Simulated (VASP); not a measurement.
A convergence study with VASP on PtSe$_{2}$ (atoms displaced from the space group 164 structure): one setting is varied, all else stays as given below, so the limit is that of these other settings. The cell's lengths are 1 % over those of the tabulated start and one atom is moved, so it is off equilibrium.

```xyz
3
Lattice="1.8837 -3.2626 0.0000 1.8837 3.2626 0.0000 0.0000 0.0000 5.1308" Properties=species:S:1:pos:R:3 pbc="T T T"
Pt     0.0000     0.0000     0.0000
Se     1.8837     1.0875     1.3084
Se     1.9443    -1.0875     3.8224
```

These are PBE GGA, VASP's PBE PAW potentials (set 64) (plane waves; VASP) values and carry that method's errors. The tightest run used: 1000 eV cut-off, 8×8×5 Γ-centred mesh, Gaussian smearing of 0.050 eV, potentials Pt Se.

| setting | E (eV/atom) | pressure (GPa) | largest force (eV/Å) | plane waves |
|---|---|---|---|---|
| ENCUT = 150 | -4.5866 | -57.11 | 0.598 | 272 |
| ENCUT = 200 | -4.7153 | -6.72 | 0.409 | 425 |
| ENCUT = 250 | -4.7492 | 0.85 | 0.428 | 579 |
| ENCUT = 300 | -4.7488 | 0.94 | 0.428 | 757 |
| ENCUT = 350 | -4.7465 | 0.92 | 0.428 | 949 |

**Question.** These are the cheaper rows. Estimate the results at ENCUT = 1000, and how far the last row shown lies from them.

**Answer.** 
```json
[
 {"quantity": "E (eV/atom)", "tightest run": "-4.7467", "last row shown is off by": "0.0002"},
 {"quantity": "pressure (GPa)", "tightest run": "1.12", "last row shown is off by": "-0.20"},
 {"quantity": "largest force (eV/Å)", "tightest run": "0.429", "last row shown is off by": "-0.001"}
]
```

Left out are rungs that failed or repeat a setting and relaxations that didn't move; long series are thinned to 24 rows.

The compound is PtSe2 in the 1T layered structure. The cell was not relaxed at this level, it is distorted from the ideal structure.
